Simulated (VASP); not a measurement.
These are PBEsol GGA, VASP's PBE PAW potentials (set 64) (plane waves; VASP 6.6.1) values and carry that method's errors.

VASP ran on this input.

### KPOINTS
```
Automatic mesh
0
Gamma
6 6 4
0 0 0
```

POSCAR:
```
Si
1
    3.8923064583     0.0000000000     0.0000000000
    0.0000000000     3.8923064583     0.0000000000
    0.0000000000     0.0000000000     5.3740567352
Si
4
Direct
  1.0000000000   0.0000000000   0.0000000000
  0.5000000000   1.0000000000   0.2500000000
  0.5000000000   0.5000000000   0.5000000000
  1.0000000000   0.5000000000   0.7500000000
```

INCAR:
```
ALGO=Normal
EDIFF=1E-6
EDIFFG=-0.01
ENCUT=500
GGA=PS
IBRION=2
ISIF=3
ISMEAR=0
LASPH=.TRUE.
LATTICE_CONSTRAINTS=.FALSE. .FALSE. .TRUE.
LCHARG=.FALSE.
LREAL=.FALSE.
LWAVE=.FALSE.
NELM=100
NSW=30
PREC=Accurate
SIGMA=0.05
SYSTEM=Si
```

POTCAR, in this order: Si (PBE.64 set). Program: vasp_std.

What VASP printed:

**OSZICAR**
```
       N       E                     dE             d eps       ncg     rms          rms(c)
DAV:   1     0.287940143734E+02    0.28794E+02   -0.57958E+03   720   0.103E+03
DAV:   2    -0.210511061442E+02   -0.49845E+02   -0.45872E+02   996   0.138E+02
DAV:   3    -0.233485606716E+02   -0.22975E+01   -0.22452E+01   912   0.282E+01
DAV:   4    -0.233865662926E+02   -0.38006E-01   -0.37906E-01   888   0.453E+00
DAV:   5    -0.233875107007E+02   -0.94441E-03   -0.94347E-03   888   0.635E-01    0.688E+00
DAV:   6    -0.230923510555E+02    0.29516E+00   -0.13837E-01   832   0.205E+00    0.414E+00
DAV:   7    -0.229565728087E+02    0.13578E+00   -0.26985E-01   812   0.293E+00    0.236E-01
DAV:   8    -0.229577038488E+02   -0.11310E-02   -0.14897E-02   860   0.821E-01    0.914E-02
DAV:   9    -0.229578284399E+02   -0.12459E-03   -0.49817E-04   880   0.154E-01    0.778E-02
DAV:  10    -0.229578719550E+02   -0.43515E-04   -0.11662E-04   840   0.686E-02    0.338E-02
DAV:  11    -0.229578724563E+02   -0.50128E-06   -0.25186E-06   800   0.116E-02
   1 F= -.22957872E+02 E0= -.22957872E+02  d E =-.229579E+02
```

**OUTCAR**
```
------------------------ aborting loop because EDIFF is reached ----------------------------------------
  FORCE on cell =-STRESS in cart. coord.  units (eV):
  Direction    XX          YY          ZZ          XY          YZ          ZX
  --------------------------------------------------------------------------------------
  Total       -0.9543784     -0.9543784      0.0106360      0.0000000      0.0000000      0.0000000
  in kB      -18.7808353    -18.7808353      0.2093008      0.0000000      0.0000000      0.0000000
  external PRESSURE =     -12.4507899 kB  Pullay stress =       0.0000000 kB
  volume of cell :       81.42
      direct lattice vectors                 reciprocal lattice vectors
     3.892306458  0.000000000  0.000000000     0.256917077  0.000000000  0.000000000
     0.000000000  3.892306458  0.000000000     0.000000000  0.256917077  0.000000000
     0.000000000  0.000000000  5.374056735     0.000000000  0.000000000  0.186079167
 POSITION                                       TOTAL-FORCE (eV/Angst)
 -----------------------------------------------------------------------------------
      0.00000      0.00000      0.00000        -0.000000     -0.000000     -0.000000
      1.94615      0.00000      1.34351         0.000000      0.000000     -0.000000
      1.94615      1.94615      2.68703        -0.000000     -0.000000      0.000000
      0.00000      1.94615      4.03054        -0.000000     -0.000000     -0.000000
 -----------------------------------------------------------------------------------
    total drift:                               -0.000000      0.000000      0.000000
  FREE ENERGIE OF THE ION-ELECTRON SYSTEM (eV)
  ---------------------------------------------------
  free  energy   TOTEN  =       -22.9578724563 eV

  energy  without entropy=      -22.9578722046  energy(sigma->0) =      -22.95787233

 reached required accuracy - stopping structural energy minimisation
```
(Selected blocks of OUTCAR.)

The compound is Si in the diamond structure. This bulk cell, without surfaces, stands for a (001) film stretched by roughly 1 % along both in-plane axes, with only c free to relax. The 6×6×4 mesh is coarse and doesn't keep silicon's cubic symmetry, so the in-plane stress and the relaxed c carry a mesh error and shouldn't be used for precise elastic constants.
